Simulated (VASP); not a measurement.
Input:

```
NaCl
1.0
    0.00000     2.82679     2.82679
    2.82679     0.00000     2.82679
    2.82679     2.82679     0.00000
Na Cl
1 1
Direct
  0.00000   0.00000   0.00000
  0.50000   0.50000   0.50000
```

Calculation: PBE0 hybrid, VASP's PBE PAW potentials (set 64) (plane waves; VASP 6.6.1). Numerical set-up: 520 eV cut-off, 6×6×6 Γ-centred mesh, Gaussian smearing of 0.050 eV, potentials Na_pv Cl.

Question: Give the energy at these volumes per atom, relative to the lowest: 20.94, 21.63, 22.32, 23.01, 23.70 Å³.

Answer: 10.6, 3.2, 0.0, 0.4, 3.7 meV/atom. A third-order Birch-Murnaghan fit gives B0 = 25.1 GPa and B0′ = 4.7.

The compound is NaCl in the rock salt structure. It was relaxed first. The cell's shape comes from a PBE relaxation.
